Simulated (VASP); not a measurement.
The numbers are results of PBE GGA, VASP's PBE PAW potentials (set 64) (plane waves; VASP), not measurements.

Input for VASP

File POSCAR:
```
Au(100) slab
1
    2.9382408865     0.0000000000     0.0000000000
    0.0000000000     2.9382408865     0.0000000000
    0.0000000000     0.0000000000    27.7427357784
Au
6
Direct
  0.0000000000   0.5000000000   0.3145154878
  0.5000000000   0.0000000000   0.3880510733
  0.0000000000   0.5000000000   0.4626494599
  0.5000000000   0.0000000000   0.5373505401
  0.0000000000   0.5000000000   0.6119489267
  0.5000000000   0.0000000000   0.6854845122
```

KPOINTS:
```
Automatic
0
gamma
 9 9 1
0 0 0
```

**INCAR**
```
! general
SYSTEM   =  Au(100) slab
PREC     =  Normal
ENCUT    =  400
LREAL    =  .False.
LASPH    =  .True.

! electronic loop
EDIFF    =  1E-6
NELM     =  100
NELMIN   =  4
ALGO     =  Normal
LMAXMIX  =  6

! smearing
ISMEAR   =  1
SIGMA    =  0.1

! functional
GGA      =  PE

! output
LWAVE    =  .False.
LCHARG   =  .False.
LORBIT   =  11
LVHAR    =  .True.

! other
LDIPOL   =  .True.
IDIPOL   =  3
DIPOL    =  0.5 0.5 0.5
```

POTCAR, in this order: Au (PBE.64 set). Program: vasp_std. Read from the step before: WAVECAR.

The resulting files:

**OUTCAR**
```
 ion  position               nearest neighbor table
   1  0.000  0.500  0.315-   2 2.91   2 2.91   2 2.91   2 2.91
   2  0.500  0.000  0.388-   1 2.91   1 2.91   1 2.91   1 2.91   3 2.93   3 2.93   3 2.93   3 2.93
  LATTYP: Found a simple tetragonal cell.
 ALAT       =     2.9382408865
 C/A-ratio  =     9.4419541658
 Subroutine PRICEL returns:
 Original cell was already a primitive cell.
 Subroutine GETGRP returns: Found 16 space group operations
The static configuration has the point symmetry D_2d.
 The point group associated with its full space group is D_4h.
The dynamic configuration has the point symmetry D_2d.
 Subroutine INISYM returns: Found 16 space group operations
 Subroutine IBZKPT returns following result:
 Found     15 irreducible k-points:

 Following reciprocal coordinates:
            Coordinates               Weight
  0.000000  0.000000  0.000000      1.000000
  0.111111  0.000000  0.000000      4.000000
  0.222222  0.000000  0.000000      4.000000
  0.333333  0.000000  0.000000      4.000000
  0.444444  0.000000  0.000000      4.000000
  0.111111  0.111111  0.000000      4.000000
  0.222222  0.111111  0.000000      8.000000
  0.333333  0.111111  0.000000      8.000000
  0.444444  0.111111  0.000000      8.000000
  0.222222  0.222222  0.000000      4.000000
  0.333333  0.222222  0.000000      8.000000
  0.444444  0.222222  0.000000      8.000000
  0.333333  0.333333  0.000000      4.000000
  0.444444  0.333333  0.000000      8.000000
  0.444444  0.444444  0.000000      4.000000
   k-points           NKPTS =     15   k-points in BZ     NKDIM =     15   number of bands    NBANDS=     39
   number of dos      NEDOS =    301   number of ions     NIONS =      6
   total plane-waves  NPLWV =  27440
   dimension x,y,z NGX =    14 NGY =   14 NGZ =  140
   dimension x,y,z NGXF=    28 NGYF=   28 NGZF=  280
   ions per type =               6
   PREC   = normal    normal or accurate (medium, high low for compatibility)
   ISTART =      1    job   : 0-new  1-cont  2-samecut
   ICHARG =      0    charge: 1-file 2-atom 10-const
   ISPIN  =      1    spin polarized calculation?
   LNONCOLLINEAR =      F non collinear calculations
   LSORBIT =      F    spin-orbit coupling
   INIWAV =      1    electr: 0-lowe 1-rand  2-diag
   ENCUT  =  400.0 eV  29.40 Ry    5.42 a.u.   4.79  4.79 45.24*2*pi/ulx,y,z
   NELM   =    100;   NELMIN=  4; NELMDL=  0     # of ELM steps
   EDIFF  = 0.1E-05   stopping-criterion for ELM
   LREAL  =      F    real-space projection
   NLSPLINE    = F    spline interpolate recip. space projectors
   LMAXMIX     =    6 max onsite mixed and CHGCAR
   VOSKOWN=      0    Vosko Wilk Nusair interpolation
   EDIFFG = 0.1E-04   stopping-criterion for IOM
   NSW    =      0    number of steps for IOM
   NBLOCK =      1;   KBLOCK =      1    inner block; outer block
   IBRION =     -1    ionic relax: 0-MD 1-quasi-New 2-CG
   NFREE  =      0    steps in history (QN), initial steepest desc. (CG)
   ISIF   =      2    stress and relaxation
   ISYM   =      2    0-nonsym 1-usesym 2-fastsym
   TEIN   =    0.0    initial temperature
   TEBEG  =    0.0;   TEEND  =   0.0 temperature during run
   SMASS  =  -3.00    Nose mass-parameter (am)
   PSTRESS=    0.0 pullay stress
   NELECT =      66.0000    total number of electrons
   EFERMI =   0.00;   METHOD = LEGACY
   ISMEAR =     1;   SIGMA  =   0.10  broadening in eV -4-tet -1-fermi 0-gaus
   IALGO  =     38    algorithm
   LDIAG  =      T    sub-space diagonalisation (order eigenvalues)
   IMIX   =      4    mixing-type and parameters
     AMIX     =   0.40;   BMIX     =  1.00
     AMIX_MAG =   1.60;   BMIX_MAG =  1.00
     AMIN     =   0.10
   GGA     = PE    functional components
   VOSKOWN =     0    Vosko Wilk Nusair interpolation
...
```

OSZICAR:
```
       N       E                     dE             d eps       ncg     rms          rms(c)
DAV:   1    -0.184212718492E+02   -0.18421E+02   -0.22315E-04  1257   0.143E-01    0.267E-02
DAV:   2    -0.184212400751E+02    0.31774E-04   -0.37931E-04  1304   0.237E-01    0.272E-02
DAV:   3    -0.184212272234E+02    0.12852E-04   -0.38623E-05  1222   0.855E-02    0.551E-03
DAV:   4    -0.184212272979E+02   -0.74502E-07   -0.49997E-06  1197   0.212E-02
   1 F= -.18421227E+02 E0= -.18421716E+02  d E =0.146571E-02
```

### OUTCAR
```
------------------------ aborting loop because EDIFF is reached ----------------------------------------
  FORCE on cell =-STRESS in cart. coord.  units (eV):
  Direction    XX          YY          ZZ          XY          YZ          ZX
  --------------------------------------------------------------------------------------
  Total       -1.8084953     -1.8084953     -0.1149779      0.0000000      0.0000000      0.0000000
  in kB      -12.0977297    -12.0977297     -0.7691322      0.0000000      0.0000000      0.0000000
  external PRESSURE =      -8.3215305 kB  Pullay stress =       0.0000000 kB
  volume of cell :      239.51
      direct lattice vectors                 reciprocal lattice vectors
     2.938240887  0.000000000  0.000000000     0.340339693  0.000000000  0.000000000
     0.000000000  2.938240887  0.000000000     0.000000000  0.340339693  0.000000000
     0.000000000  0.000000000 27.742735778     0.000000000  0.000000000  0.036045472
 POSITION                                       TOTAL-FORCE (eV/Angst)
 -----------------------------------------------------------------------------------
      0.00000      1.46912      8.72552        -0.000000      0.000000     -0.001955
      1.46912      0.00000     10.76560        -0.000000      0.000000      0.005179
      0.00000      1.46912     12.83516         0.000000      0.000000      0.012993
      1.46912      0.00000     14.90757        -0.000000      0.000000     -0.012993
      0.00000      1.46912     16.97714         0.000000      0.000000     -0.005179
      1.46912      0.00000     19.01722         0.000000      0.000000      0.001955
 -----------------------------------------------------------------------------------
    total drift:                                0.000000      0.000000      0.000000
  FREE ENERGIE OF THE ION-ELECTRON SYSTEM (eV)
  ---------------------------------------------------
  free  energy   TOTEN  =       -18.4212272979 eV

  energy  without entropy=      -18.4226930112  energy(sigma->0) =      -18.42171587

 total charge

# of ion       s       p       d       tot
------------------------------------------
    1        0.546   0.217   8.787   9.550
    2        0.515   0.316   8.771   9.601
    3        0.524   0.321   8.756   9.600
    4        0.524   0.321   8.756   9.600
    5        0.515   0.316   8.771   9.601
    6        0.546   0.217   8.787   9.550
--------------------------------------------------
tot          3.169   1.707  52.628  57.504
```
(Selected blocks of OUTCAR.)

The cell is a thin slab with vacuum, built from Au (fcc): (100) face.
